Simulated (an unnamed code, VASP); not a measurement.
**Two plane-wave programs on Zn2Ir**

```
Zn Ir
1.0
     0.00000    2.72984    2.72984
     2.72984    0.00000    2.72984
     2.72984    2.72984    0.00000
Zn Ir
2 1
Direct
  0.25000 0.25000 0.25000
  0.75000 0.75000 0.75000
  0.00000 0.00000 0.00000
```

Alike in both runs: task relaxation of cell and atoms; functional PBE; k mesh 6 × 6 × 6; occupations gaussian, width 0.1 eV; no spin polarisation.

|  | VASP | unnamed code |
| --- | --- | --- |
| version | VASP 6.6.1 | unnamed code |
| potentials or method | VASP PAW PBE potentials, release 64 (Zn, Ir) | scalar-relativistic, plane waves, PAW |
| plane-wave cutoff (eV) | 600 | 420 |
| valence electrons in the cell | 33 | 41 |

VASP gave:

```
gap on the k mesh at the Fermi level, each at its own relaxed structure (eV) : none
relaxed volume (Å³/atom)                                                     : 17.26
relaxed cell length with the largest relative difference (Å)                 : 4.183
energy change over the relaxation (meV/atom)                                 : -465
```

Q: What did the unnamed code give for the same quantities?

A: gap on the k mesh at the Fermi level, each at its own relaxed structure (eV): none; relaxed volume (Å³/atom): 17.13; relaxed cell length with the largest relative difference (Å): 4.173; energy change over the relaxation (meV/atom): -444.

A gap of «none» marks a metal or a gap that the smearing closes. The two sets of potentials don't hold the same shells in valence.

Caveats: the volume moved by over 15 % (VASP). The runs have no spin-orbit coupling, so splittings on Ir are missing.

How long it took:

|  | VASP | unnamed code |
| --- | --- | --- |
| wall time | not given | 13 s |
| run on | 1 core | 1 thread |
| processor | Intel Xeon Platinum 8375C (Ice Lake) | Intel Xeon Platinum 8259CL (Skylake/Cascade Lake) |
| launch command | `mpirun -np 1 vasp_std > vasp.out` | `dft run input.yaml --threads 1 --pin off --max-ram 2560MiB --backend cpu --events-out ev --progress --plain --runs-dir out` |

Each run was timed once on a shared host, so it is rough. The unnamed code's time covers its whole relaxation, of 6 steps. The unnamed code was a development build.
